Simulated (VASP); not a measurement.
Computed with PBEsol GGA, VASP's PBE PAW potentials (set 64) (plane waves; VASP).

A VASP calculation is set up with these files.

KPOINTS:
```
kpoints
0
Gamma
13 13 13
```

POSCAR:
```
CdAs2
1
   -3.9779663958     3.9779663958     2.3296482318
    3.9779663958    -3.9779663958     2.3296482318
    3.9779663958     3.9779663958    -2.3296482318
Cd As
2 4
Direct
  0.7500000000   0.2500000000   0.5000000000
  0.0000000000   0.0000000000   0.0000000000
  0.3750000000   0.5667395444   0.6917395444
  0.3167395444   0.1250000000   0.6917395444
  0.8750000000   0.6832604556   0.3082604556
  0.4332604556   0.6250000000   0.3082604556
```

### INCAR
```
! general
SYSTEM  = CdAs2
PREC    = Accurate
ENCUT   = 400
LREAL   = .FALSE.   ! projection in real space or not
LASPH   = .TRUE.   ! aspherical one-centre terms
NBANDS  = 78

! electronic loop
EDIFF   = 1E-7   ! SCF stop (eV)
NELM    = 100   ! most electronic steps
ALGO    = Normal
LMAXMIX = 4   ! l cut-off of mixed one-centre charges

! smearing
ISMEAR  = 0   ! Gaussian
SIGMA   = 0.01

! functional
GGA     = PS   ! PBEsol

! output
LWAVE   = .FALSE.
LCHARG  = .FALSE.
NEDOS   = 1001   ! DOS grid

! other
LOPTICS = .TRUE.
CSHIFT  = 0.1
```

POTCAR, in this order: Cd As (PBE.64 set). Program: vasp_std.

Task: What will the output report for the number of irreducible k-points (NKPTS), largest plane-wave count, number of space-group operations, FFT grid (NGX, NGY, NGZ)?

Result: 
```yaml
number of irreducible k-points (NKPTS): 196
largest_plane_wave_count: 2704
number_of_space_group_operations: 8
FFT grid (NGX, NGY, NGZ): 40 × 40 × 40
```

The structure comes from a computed database's CdAs2 entry (I4_122); how it stands against other phases isn't given here. It was relaxed first.
